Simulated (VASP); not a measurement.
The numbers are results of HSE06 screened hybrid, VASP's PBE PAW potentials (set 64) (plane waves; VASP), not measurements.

A VASP calculation is set up with these files.

### KPOINTS
```
K-points
0
Gamma
1 1 1
```

INCAR:
```
AEXX  =  0.25
ALGO  =  Normal
EDIFF  =  1E-5
ENCUT  =  400
GGA  =  PE
HFSCREEN  =  0.2
ISIF  =  0
ISMEAR  =  0
ISPIN  =  2
ISYM  =  0
LASPH  =  .True.
LCHARG  =  .False.
LHFCALC  =  .True.
LMAXMIX  =  4
LORBIT  =  10
LREAL  =  Auto
LWAVE  =  .False.
NELECT  =  283.0
NELM  =  50
NELMIN  =  4
NUPDOWN  =  1
PREC  =  Normal
PRECFOCK  =  Fast
SIGMA  =  0.05
SYSTEM  =  Ga36HN35
```

POSCAR:
```
Ga36HN35
1
    9.7351913568     0.0000000000     0.0000000000
   -4.8675956784     8.4309217911     0.0000000000
    0.0000000000     0.0000000000    10.5595626730
Ga N H
36 35 1
Direct
  0.2199082284   0.1102165801   0.2482482366
  0.1090210522   0.2210857562   0.5016123456
  0.2196215749   0.1100482823   0.7506052170
  0.1105093535   0.2219206734   0.9995020460
  0.2198727035   0.4428320532   0.2482417988
  0.1115764169   0.5566790096   0.5003000122
  0.2197266701   0.4429324459   0.7505981250
  0.1112773698   0.5559990191   0.9995255331
  0.2220379395   0.7775571259   0.2489004695
  0.1116035209   0.8881671159   0.5003415233
  0.2220536450   0.7776314363   0.7505045917
  0.1113280424   0.8886152777   0.9995549447
  0.5567091243   0.1100434033   0.2482908030
  0.4351908303   0.2035558574   0.5063901429
  0.5566572782   0.1099757341   0.7506234736
  0.4425168391   0.2185200055   0.9964666891
  0.5553943518   0.4441538658   0.2157167909
  0.4352512532   0.5645740247   0.5062957498
  0.5554410327   0.4442963926   0.7522005643
  0.4425281075   0.5572263977   0.9964199752
  0.5566636315   0.7794920513   0.2482446165
  0.4431359691   0.8880799765   0.5003987238
  0.5567924818   0.7797849589   0.7505633173
  0.4438601319   0.8885377865   0.9995514102
  0.8886196049   0.1108224165   0.2490297741
  0.7787155325   0.2211080745   0.5016122597
  0.8885668329   0.1108823859   0.7507299387
  0.7779200475   0.2218936594   0.9995654709
  0.8894669440   0.4428208968   0.2482529671
  0.7957905266   0.5645496958   0.5062259700
  0.8896049442   0.4429188270   0.7506115138
  0.7812572075   0.5572484452   0.9965190412
  0.8895142214   0.7796689454   0.2482820123
  0.7786657418   0.8908219264   0.5014966657
  0.8896422780   0.7798546633   0.7505657684
  0.7779771207   0.8893371798   0.9994990739
  0.2225641150   0.1125864498   0.4372517055
  0.1107895167   0.2219753647   0.1878184257
  0.2215341984   0.1106516223   0.9378932397
  0.1105892457   0.2219608855   0.6883219581
  0.2224629266   0.4431212491   0.4372540437
  0.1109225611   0.5553527655   0.1880850276
  0.2215238723   0.4441905909   0.9378595831
  0.1109896837   0.5555387390   0.6874415000
  0.2221259165   0.7776570183   0.4373754828
  0.1109995158   0.8887664417   0.1880922690
  0.2221300017   0.7777073184   0.9380802788
  0.1110440947   0.8887228843   0.6874595617
  0.5566857799   0.1124586404   0.4372784702
  0.4430372090   0.2195706948   0.1880512304
  0.5555693781   0.1106050850   0.9378991776
  0.4444593316   0.2225630026   0.6893718579
  0.4430513725   0.5564016937   0.1880194070
  0.5554652289   0.4443286421   0.9410984050
  0.4445079883   0.5550356738   0.6892957719
  0.5565977514   0.7772867397   0.4372319054
  0.4442630141   0.8886055816   0.1880797496
  0.5556442891   0.7782321566   0.9378536764
  0.4441704425   0.8886124679   0.6874964691
  0.8888392490   0.1110270117   0.4374748427
  0.7775859479   0.2219326636   0.1878260243
  0.8887825731   0.1110165360   0.9382369973
  0.7776324607   0.2219204764   0.6883387009
  0.8872203247   0.4431236538   0.4372499565
  0.7800081378   0.5565455741   0.1880588131
  0.8891624360   0.4441563090   0.9378998255
  0.7771005599   0.5551421137   0.6892778338
  0.8872803851   0.7773432242   0.4372561489
  0.7776044561   0.8886975406   0.1878497179
  0.8892067523   0.7782748775   0.9378759029
  0.7777382891   0.8889369780   0.6882264415
  0.5561474442   0.4448829880   0.4568300425
```

POTCAR, in this order: Ga N H (PBE.64 set). Program: vasp_gam. Read from the step before: WAVECAR. The INCAR's line for the spin-polarised start is left out here.

What will the output report for the largest plane-wave count and the FFT grid (NGX, NGY, NGZ)?

```
Quantity                                      Result
--------------------------------------  ------------
largest plane-wave count                        7908
FFT grid (NGX, NGY, NGZ)                48 × 48 × 54
```

The cell is a supercell of wurtzite GaN with a defect, hydrogen on a nitrogen site (H_N2), charge +1. The cell's shape comes from a PBE relaxation.
